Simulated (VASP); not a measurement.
Output of a VASP run:

OUTCAR:
```
 ion  position               nearest neighbor table
   1  0.000  0.000  0.000-   2 3.23   2 3.23   2 3.23   2 3.23   2 3.23   2 3.23   2 3.23   2 3.23
  LATTYP: Found a simple cubic cell.
 ALAT       =     3.7292195311
 Subroutine PRICEL returns:
 Original cell was already a primitive cell.
 Subroutine GETGRP returns: Found 48 space group operations
The static configuration has the point symmetry O_h .
The dynamic configuration has the point symmetry O_h .
 Subroutine INISYM returns: Found 48 space group operations
 Subroutine IBZKPT returns following result:
 Found     20 irreducible k-points:

 Following reciprocal coordinates:
            Coordinates               Weight
  0.000000  0.000000  0.000000      1.000000
  0.142857  0.000000  0.000000      6.000000
  0.285714  0.000000  0.000000      6.000000
  0.428571  0.000000  0.000000      6.000000
  0.142857  0.142857  0.000000     12.000000
  0.285714  0.142857  0.000000     24.000000
  0.428571  0.142857  0.000000     24.000000
  0.285714  0.285714  0.000000     12.000000
  0.428571  0.285714  0.000000     24.000000
  0.428571  0.428571  0.000000     12.000000
  0.142857  0.142857  0.142857      8.000000
  0.285714  0.142857  0.142857     24.000000
  0.428571  0.142857  0.142857     24.000000
  0.285714  0.285714  0.142857     24.000000
  0.428571  0.285714  0.142857     48.000000
  0.428571  0.428571  0.142857     24.000000
  0.285714  0.285714  0.285714      8.000000
  0.428571  0.285714  0.285714     24.000000
  0.428571  0.428571  0.285714     24.000000
  0.428571  0.428571  0.428571      8.000000
   k-points           NKPTS =     20   k-points in BZ     NKDIM =     20   number of bands    NBANDS=     14
   number of dos      NEDOS =    301   number of ions     NIONS =      2
   total plane-waves  NPLWV =  21952
   dimension x,y,z NGX =    28 NGY =   28 NGZ =   28
   dimension x,y,z NGXF=    56 NGYF=   56 NGZF=   56
   ions per type =               1   1
   PREC   = accura    normal or accurate (medium, high low for compatibility)
   ISTART =      0    job   : 0-new  1-cont  2-samecut
   ICHARG =      2    charge: 1-file 2-atom 10-const
   ISPIN  =      1    spin polarized calculation?
   LNONCOLLINEAR =      F non collinear calculations
   LSORBIT =      F    spin-orbit coupling
   INIWAV =      1    electr: 0-lowe 1-rand  2-diag
   ENCUT  =  520.0 eV  38.22 Ry    6.18 a.u.   6.93  6.93  6.93*2*pi/ulx,y,z
   NELM   =    100;   NELMIN=  2; NELMDL= -5     # of ELM steps
   EDIFF  = 0.1E-06   stopping-criterion for ELM
   LREAL  =      F    real-space projection
   NLSPLINE    = F    spline interpolate recip. space projectors
   LMAXMIX     =    4 max onsite mixed and CHGCAR
   VOSKOWN=      0    Vosko Wilk Nusair interpolation
   EDIFFG = 0.1E-05   stopping-criterion for IOM
   NSW    =      0    number of steps for IOM
   NBLOCK =      1;   KBLOCK =      1    inner block; outer block
   IBRION =     -1    ionic relax: 0-MD 1-quasi-New 2-CG
   NFREE  =      0    steps in history (QN), initial steepest desc. (CG)
   ISIF   =      2    stress and relaxation
   ISYM   =      2    0-nonsym 1-usesym 2-fastsym
   TEIN   =    0.0    initial temperature
   TEBEG  =    0.0;   TEEND  =   0.0 temperature during run
   SMASS  =  -3.00    Nose mass-parameter (am)
   PSTRESS=    0.0 pullay stress
   NELECT =      20.0000    total number of electrons
   EFERMI =   0.00;   METHOD = LEGACY
   ISMEAR =     0;   SIGMA  =   0.05  broadening in eV -4-tet -1-fermi 0-gaus
   IALGO  =     38    algorithm
   LDIAG  =      T    sub-space diagonalisation (order eigenvalues)
   IMIX   =      4    mixing-type and parameters
     AMIX     =   0.40;   BMIX     =  1.00
     AMIX_MAG =   1.60;   BMIX_MAG =  1.00
     AMIN     =   0.10
   GGA     = PS    functional components
   VOSKOWN =     0    Vosko Wilk Nusair interpolation
   LHFCALC =     F    Hartree Fock is set to
   LHFONE  =     F    Hartree Fock one center treatment
   AEXX    =    0.0000 exact exchange contribution
...
```

File OSZICAR:
```
       N       E                     dE             d eps       ncg     rms          rms(c)
DAV:   1     0.102983737833E+03    0.10298E+03   -0.10416E+04   576   0.128E+03
DAV:   2    -0.282954880596E+01   -0.10581E+03   -0.10244E+03   698   0.269E+02
DAV:   3    -0.671974417350E+01   -0.38902E+01   -0.38842E+01   638   0.468E+01
DAV:   4    -0.674703755279E+01   -0.27293E-01   -0.27292E-01   656   0.462E+00
DAV:   5    -0.674741511475E+01   -0.37756E-03   -0.37756E-03   662   0.526E-01    0.383E+00
DAV:   6    -0.648431800617E+01    0.26310E+00   -0.54605E-01   632   0.479E+00    0.236E+00
DAV:   7    -0.646612619289E+01    0.18192E-01   -0.10074E-01   602   0.185E+00    0.130E+00
DAV:   8    -0.646431757920E+01    0.18086E-02   -0.13806E-02   632   0.978E-01    0.189E-01
DAV:   9    -0.646408780960E+01    0.22977E-03   -0.11057E-03   656   0.226E-01    0.712E-02
DAV:  10    -0.646416137875E+01   -0.73569E-04   -0.20975E-04   584   0.921E-02    0.216E-02
DAV:  11    -0.646415727739E+01    0.41014E-05   -0.12990E-05   662   0.294E-02    0.106E-02
DAV:  12    -0.646415709608E+01    0.18131E-06   -0.20989E-06   584   0.115E-02    0.337E-03
DAV:  13    -0.646415709394E+01    0.21412E-08   -0.11200E-07   370   0.282E-03
   1 F= -.64641571E+01 E0= -.64641571E+01  d E =-.486776E-12
```

**OUTCAR**
```
------------------------ aborting loop because EDIFF is reached ----------------------------------------
  FORCE on cell =-STRESS in cart. coord.  units (eV):
  Direction    XX          YY          ZZ          XY          YZ          ZX
  --------------------------------------------------------------------------------------
  Total        0.3132338      0.3132338      0.3132338     -0.0000000     -0.0000000      0.0000000
  in kB        9.6766575      9.6766575      9.6766575     -0.0000000     -0.0000000      0.0000000
  external PRESSURE =       9.6766575 kB  Pullay stress =       0.0000000 kB
  volume of cell :       51.86
      direct lattice vectors                 reciprocal lattice vectors
     3.729219531  0.000000000  0.000000000     0.268152623  0.000000000  0.000000000
     0.000000000  3.729219531  0.000000000     0.000000000  0.268152623  0.000000000
     0.000000000  0.000000000  3.729219531     0.000000000  0.000000000  0.268152623
  FREE ENERGIE OF THE ION-ELECTRON SYSTEM (eV)
  ---------------------------------------------------
  free  energy   TOTEN  =        -6.4641570939 eV

  energy  without entropy=       -6.4641570939  energy(sigma->0) =       -6.46415709
```
(Selected blocks of OUTCAR.)

**POSCAR**
```
TlCl
1
    3.7292195311     0.0000000000     0.0000000000
    0.0000000000     3.7292195311     0.0000000000
    0.0000000000     0.0000000000     3.7292195311
Tl Cl
1 1
Direct
  0.0000000000   0.0000000000   0.0000000000
  0.5000000000   0.5000000000   0.5000000000
```

Task: Write an INCAR and KPOINTS that could have produced this output.

Result: Several could match; the one computed here: the input of the run itself, PBEsol GGA, plane waves, VASP's PBE PAW potentials (set 64).

KPOINTS:
```
Automatic mesh
0
Gamma
7 7 7
0 0 0
```

INCAR:
```
SYSTEM=TlCl
PREC=Accurate; ENCUT=520; LREAL=.FALSE.
LASPH=.TRUE.
EDIFF=1E-7; NELM=100; ALGO=Normal
LMAXMIX=4
ISMEAR=0; SIGMA=0.05
GGA=PS
ISIF=2
LWAVE=.FALSE.; LCHARG=.FALSE.
```

POTCAR, in this order: Tl_d Cl (PBE.64 set). Program: vasp_std.

The compound is TlCl in the CsCl type structure. This cell is one point of a volume scan, at 0.97 of the reference volume.
